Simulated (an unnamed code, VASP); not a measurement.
# LaBi: VASP beside the unnamed code

Wanted: the spread between two codes on one cell, functional and k mesh. The cell is generated by rule, not measured, and may not be a known phase. The cell is taken from a series of runs on this material, whose earlier steps may have relaxed, scaled, displaced or heated it; both programs get it as it stands.

Calculated with the unnamed code; plane waves, with VASP 6.6.1 beside it; PBEsol.

The structure was built from a prototype and need not be the compound's stable phase.

## (1) The structure

It takes space group Pm-3m (No. 221, cubic). Conventional cell: a = 3.981 Å, b = 3.981 Å, c = 3.981 Å, α = 90.00°, β = 90.00°, γ = 90.00°. Nearest to La lie 8 Bi at 3.45 Å. Bi has 8 La at 3.45 Å nearest. Farther neighbours are not listed.

Coordinates:

```xyz
2
Lattice="3.9811 0.0000 0.0000 0.0000 3.9811 0.0000 0.0000 0.0000 3.9811" Properties=species:S:1:pos:R:3 pbc="T T T"
La    0.0000    0.0000    0.0000
Bi    1.9905    1.9905    1.9905
```

## (2) VASP: zone-centre phonons, PBEsol

Second derivatives magnify differences that forces hide, and they need a tight electronic threshold.

Lines of VASP's logs that name or quote its potential files are left out.

INCAR reads:

```
SYSTEM = LaBi
PREC = Accurate
ENCUT = 500
EDIFF = 1E-08
NELM = 200
ISMEAR = 1
SIGMA = 0.15
LREAL = .FALSE.
ALGO = Normal
GGA = PS
NBANDS = 19
LASPH = .TRUE.
LORBIT = 11
LWAVE = .FALSE.
LCHARG = .FALSE.
ISIF = 2
IBRION = 8
GGA_COMPAT = .FALSE.
LMAXMIX = 6
KPAR = 2
```

POSCAR reads:

```
LaBi
1.0
    3.9810793579      0.0000000000      0.0000000000
    0.0000000000      3.9810793579      0.0000000000
    0.0000000000      0.0000000000      3.9810793579
La Bi
1 1
Direct
    0.0000000000      0.0000000000      0.0000000000
    0.5000000000      0.5000000000      0.5000000000
```

KPOINTS reads:

```
Automatic mesh
0
Gamma
12 12 12
0 0 0
```

The projector-augmented-wave data sets are La and Bi_d (PBE family, release 64).

Run with:

```console
mpirun -np 2 vasp_std
```

Numbers of over 12 decimals in the logs are rounded to 6 here.

Log:

```text
[banner, memory and clock lines left out]
running    2 mpi-ranks, on    1 nodes
 distrk:  each k-point on    1 cores,    2 groups
 distr:  one band on    1 cores,    1 groups

 POSCAR found type information on POSCAR LaBi
 POSCAR found :  2 types and       2 ions
|                                                                             |
|               ----> ADVICE to this user running VASP <----                  |
|                                                                             |
|     You enforced a specific xc type in the INCAR file but a different       |
|     [... a line on the potential file left out ...]
|     I HOPE YOU KNOW WHAT YOU ARE DOING!                                     |
|                                                                             |

 LDA part: xc-table for (Slater+PW92), standard interpolation
 POSCAR, INCAR and KPOINTS ok, starting setup
 FFT: planning ... GRIDC
 FFT: planning ... GRID_SOFT
 FFT: planning ... GRID
 WAVECAR not read
 entering main loop
       N       E                     dE             d eps       ncg     rms          rms(c)
DAV:   1     0.264922074567E+03    0.26492E+03   -0.11172E+04  3216   0.193E+03
DAV:   2     0.179163567732E+02   -0.24701E+03   -0.23987E+03  3920   0.360E+02
DAV:   3    -0.963830745639E+01   -0.27555E+02   -0.27069E+02  4224   0.161E+02
DAV:   4    -0.113779491287E+02   -0.17396E+01   -0.16707E+01  6089   0.339E+01
DAV:   5    -0.114336819665E+02   -0.55733E-01   -0.55580E-01  4339   0.486E+00    0.246E+00
DAV:   6    -0.113879753221E+02    0.45707E-01   -0.11248E-01  6328   0.343E+00    0.141E+00
DAV:   7    -0.113670869197E+02    0.20888E-01   -0.47537E-02  4933   0.246E+00    0.331E-01
DAV:   8    -0.113676705857E+02   -0.58367E-03   -0.39551E-03  5725   0.510E-01    0.134E-01
DAV:   9    -0.113680535314E+02   -0.38295E-03   -0.13572E-03  5325   0.272E-01    0.585E-02
DAV:  10    -0.113681994070E+02   -0.14588E-03   -0.34740E-04  5949   0.944E-02    0.413E-02
DAV:  11    -0.113683196953E+02   -0.12029E-03   -0.82312E-04  4269   0.143E-01    0.680E-03
DAV:  12    -0.113683266945E+02   -0.69992E-05   -0.91645E-05  6240   0.654E-02    0.105E-02
DAV:  13    -0.113683300252E+02   -0.33307E-05   -0.14382E-05  4680   0.184E-02    0.801E-03
DAV:  14    -0.113683335422E+02   -0.35170E-05   -0.28925E-05  5421   0.255E-02    0.218E-03
DAV:  15    -0.113683337619E+02   -0.21972E-06   -0.25422E-06  5704   0.811E-03    0.158E-03
DAV:  16    -0.113683338018E+02   -0.39921E-07   -0.64989E-07  4730   0.400E-03    0.835E-04
DAV:  17    -0.113683337701E+02    0.31736E-07   -0.23033E-07  5903   0.215E-03    0.311E-04
DAV:  18    -0.113683337529E+02    0.17224E-07   -0.17030E-08  4007   0.778E-04    0.737E-05
DAV:  19    -0.113683337559E+02   -0.29886E-08   -0.20558E-09  2593   0.434E-04
   1 F= -.11368334E+02 E0= -.11368417E+02  d E =0.249109E-03
 Linear response reoptimize wavefunctions to high precision
DAV:   1    -0.113683337479E+02    0.79904E-08   -0.33305E-09  4448   0.354E-04
DAV:   2    -0.113683337479E+02    0.45475E-11   -0.23673E-10  2535   0.143E-04
 Linear response DOF=           2
 Linear response progress:
  Degree of freedom:   1/  2
       N       E                     dE             d eps       ncg     rms          rms(c)
RMM:   1    -0.290332089501E+00   -0.29033E+00   -0.58141E-02 12006   0.129E+01
RMM:   2    -0.261929537161E+00    0.28403E-01   -0.88709E-02 14304   0.193E+00    0.857E-02
RMM:   3    -0.262846849771E+00   -0.91731E-03   -0.36649E-02 16940   0.809E-01    0.433E-02
RMM:   4    -0.263739795681E+00   -0.89295E-03   -0.12466E-02 18291   0.374E-01    0.425E-02
RMM:   5    -0.264933652623E+00   -0.11939E-02   -0.66640E-03 17436   0.249E-01    0.254E-02
RMM:   6    -0.265583333956E+00   -0.64968E-03   -0.39552E-03 18117   0.166E-01    0.145E-02
RMM:   7    -0.265835754561E+00   -0.25242E-03   -0.31221E-03 18595   0.119E-01    0.889E-03
RMM:   8    -0.265937568062E+00   -0.10181E-03   -0.15967E-03 18796   0.812E-02    0.106E-02
RMM:   9    -0.265790756113E+00    0.14681E-03   -0.10268E-03 17438   0.628E-02    0.290E-02
RMM:  10    -0.266181512067E+00   -0.39076E-03   -0.58517E-04 17846   0.633E-02    0.134E-02
RMM:  11    -0.266225142328E+00   -0.43630E-04   -0.39952E-04 18760   0.353E-02    0.139E-02
RMM:  12    -0.266225692224E+00   -0.54990E-06   -0.21571E-04 18313   0.254E-02    0.167E-02
RMM:  13    -0.266274992030E+00   -0.49300E-04   -0.14898E-04 17717   0.203E-02    0.154E-02
 first order change of Fermi-energy   0.13413E-03
 force on displaced ion       1 direction 1 :  -1.910  -0.000  -0.000
 Linear response progress:
  Degree of freedom:   2/  2
       N       E                     dE             d eps       ncg     rms          rms(c)
RMM:   1    -0.328941274502E+00   -0.32894E+00    0.36196E-01 12162   0.829E+00
RMM:   2    -0.336400579676E+00   -0.74593E-02   -0.20734E-02 14454   0.110E+00    0.506E-02
RMM:   3    -0.337409932912E+00   -0.10094E-02   -0.50277E-03 16574   0.302E-01    0.381E-02
RMM:   4    -0.337790875570E+00   -0.38094E-03   -0.88600E-04 15890   0.142E-01    0.144E-02
RMM:   5    -0.337928916937E+00   -0.13804E-03   -0.17498E-04 16895   0.670E-02    0.570E-03
RMM:   6    -0.337917600288E+00    0.11317E-04   -0.39715E-05 17158   0.320E-02    0.128E-03
RMM:   7    -0.337905306237E+00    0.12294E-04   -0.13572E-05 17276   0.172E-02    0.918E-04
RMM:   8    -0.337888113599E+00    0.17193E-04   -0.50366E-06 17385   0.120E-02    0.286E-04
RMM:   9    -0.337891224069E+00   -0.31105E-05   -0.22995E-06 17309   0.938E-03    0.291E-04
RMM:  10    -0.337891034496E+00    0.18957E-06   -0.11763E-06 17324   0.780E-03    0.346E-04
RMM:  11    -0.337895501415E+00   -0.44669E-05   -0.68663E-07 17032   0.717E-03    0.683E-04
RMM:  12    -0.337885569226E+00    0.99322E-05   -0.33912E-07 16784   0.700E-03    0.962E-05
RMM:  13    -0.337881852143E+00    0.37171E-05   -0.13933E-07 17176   0.647E-03    0.229E-04
RMM:  14    -0.337880392193E+00    0.14599E-05   -0.16429E-07 17304   0.620E-03    0.334E-04
[...]
RMM:  22    -0.337885672613E+00   -0.47343E-06   -0.29900E-07 17819   0.571E-03    0.126E-05
RMM:  23    -0.337885892059E+00   -0.21945E-06   -0.28659E-07 18289   0.570E-03    0.191E-06
RMM:  24    -0.337885897128E+00   -0.50683E-08   -0.29762E-07 18359   0.569E-03    0.236E-06
RMM:  25    -0.337885886424E+00    0.10704E-07   -0.29259E-07 18420   0.569E-03    0.272E-06
RMM:  26    -0.337885897356E+00   -0.10932E-07   -0.30106E-07 18542   0.569E-03    0.395E-06
RMM:  27    -0.337885886146E+00    0.11210E-07   -0.29175E-07 18553   0.569E-03    0.418E-06
RMM:  28    -0.337885882062E+00    0.40839E-08   -0.31072E-07 18732   0.569E-03    0.445E-06
RMM:  29    -0.337885880139E+00    0.19230E-08   -0.30568E-07 18766   0.569E-03    0.434E-06
 first order change of Fermi-energy  -0.21005E-03
 force on displaced ion       2 direction 1 :  -2.034   0.000   0.000
 Linear response finished
```

Parts of OUTCAR (step 2):

```text
ion  position               nearest neighbor table
   1  0.000  0.000  0.000-   2 3.45   2 3.45   2 3.45   2 3.45   2 3.45   2 3.45   2 3.45   2 3.45

  LATTYP: Found a simple cubic cell.
 ALAT       =     3.9810793579

 Subroutine GETGRP returns: Found 48 space group operations
 (whereof 48 operations were pure point group operations)

The static configuration has the point symmetry O_h .

 Found     84 irreducible k-points:

   k-points           NKPTS =     84   k-points in BZ     NKDIM =     84   number of bands    NBANDS=     19

   dimension x,y,z NGX =    30 NGY =   30 NGZ =   30
   dimension x,y,z NGXF=    60 NGYF=   60 NGZF=   60

   ENCUT  =  500.0 eV  36.75 Ry    6.06 a.u.   7.26  7.26  7.26*2*pi/ulx,y,z

   NELECT =      26.0000    total number of electrons

 k-points in reciprocal lattice and weights: Automatic mesh
   0.00000000  0.00000000  0.00000000       0.001
   0.08333333  0.00000000  0.00000000       0.003
   0.16666667  0.00000000  0.00000000       0.003
   0.25000000  0.00000000  0.00000000       0.003
   0.33333333  0.00000000  0.00000000       0.003
   0.41666667  0.00000000  0.00000000       0.003
   0.50000000  0.00000000  0.00000000       0.002
   0.08333333  0.08333333  0.00000000       0.007
   0.16666667  0.08333333  0.00000000       0.014
[...]
0.50000000  0.50000000  0.41666667       0.003
   0.50000000  0.50000000  0.50000000       0.001

 average (electrostatic) potential at core
       1 -95.7844       2-101.2928

  Total       -0.0310924     -0.0310924     -0.0310924     -0.0000000      0.0000000     -0.0000000
  in kB       -0.7895175     -0.7895175     -0.7895175     -0.0000000      0.0000000     -0.0000000
  external PRESSURE =      -0.7895175 kB  Pullay stress =       0.0000000 kB

  energy-cutoff  :      500.00
  volume of cell :       63.10
      direct lattice vectors                 reciprocal lattice vectors
     3.981079358  0.000000000  0.000000000     0.251188160  0.000000000  0.000000000
     0.000000000  3.981079358  0.000000000     0.000000000  0.251188160  0.000000000
     0.000000000  0.000000000  3.981079358     0.000000000  0.000000000  0.251188160

 POSITION                                       TOTAL-FORCE (eV/Angst)
 -----------------------------------------------------------------------------------
      0.00000      0.00000      0.00000         0.000000      0.000000      0.000000
      1.99054      1.99054      1.99054         0.000000      0.000000      0.000000
 -----------------------------------------------------------------------------------
    total drift:                                0.000000      0.000000      0.000000

 Eigenvectors and eigenvalues of the dynamical matrix
 ----------------------------------------------------

   1 f  =    2.395927 THz    15.054051 2PiTHz   79.919509 cm-1     9.908752 meV
             X         Y         Z           dx          dy          dz
      0.000000  0.000000  0.000000    -0.765189    0.000000    0.000000
      1.990540  1.990540  1.990540     0.643806   -0.000000    0.000000

   2 f  =    2.395927 THz    15.054051 2PiTHz   79.919509 cm-1     9.908752 meV
             X         Y         Z           dx          dy          dz
      0.000000  0.000000  0.000000     0.000000    0.765189    0.000000
      1.990540  1.990540  1.990540     0.000000   -0.643806    0.000000

   3 f  =    2.395927 THz    15.054051 2PiTHz   79.919509 cm-1     9.908752 meV
             X         Y         Z           dx          dy          dz
      0.000000  0.000000  0.000000    -0.000000    0.000000   -0.765189
      1.990540  1.990540  1.990540     0.000000    0.000000    0.643806

   4 f/i=    0.037097 THz     0.233087 2PiTHz    1.237422 cm-1     0.153421 meV
             X         Y         Z           dx          dy          dz
      0.000000  0.000000  0.000000     0.000000   -0.548659    0.336838
      1.990540  1.990540  1.990540     0.000000   -0.652103    0.400345

   5 f/i=    0.037097 THz     0.233087 2PiTHz    1.237422 cm-1     0.153421 meV
             X         Y         Z           dx          dy          dz
      0.000000  0.000000  0.000000    -0.643806    0.000000    0.000000
      1.990540  1.990540  1.990540    -0.765189   -0.000000    0.000000

   6 f/i=    0.037097 THz     0.233087 2PiTHz    1.237422 cm-1     0.153421 meV
             X         Y         Z           dx          dy          dz
      0.000000  0.000000  0.000000    -0.000000    0.336838    0.548659
      1.990540  1.990540  1.990540    -0.000000    0.400345    0.652103

 ELASTIC MODULI CONTR FROM IONIC RELAXATION (kBar)
 Direction    XX          YY          ZZ          XY          YZ          ZX
 --------------------------------------------------------------------------------
 XX           0.0000      0.0000      0.0000      0.0000      0.0000      0.0000
 YY           0.0000      0.0000      0.0000      0.0000      0.0000      0.0000
 ZZ           0.0000      0.0000      0.0000      0.0000      0.0000      0.0000
 XY           0.0000      0.0000      0.0000      0.0000      0.0000      0.0000
 YZ           0.0000      0.0000      0.0000      0.0000      0.0000      0.0000
 ZX           0.0000      0.0000      0.0000      0.0000      0.0000      0.0000
 --------------------------------------------------------------------------------
```

(Continued in part 2 of 2.)

[Lines on the potential files, build, host, timing and source positions are cut from VASP's logs without a mark.]

[Logs are printed without paths, hosts, clocks, repeated set-up lines and the standing remarks that a program may print on its own settings, such as how far it seeks lower states.]

[Hosts, paths, dates, database ids (printed as entryN), source tags and the programs' standing remarks are cut or masked in the printed files.]

[VASP runs that did not converge can be left out without a line of their own.]
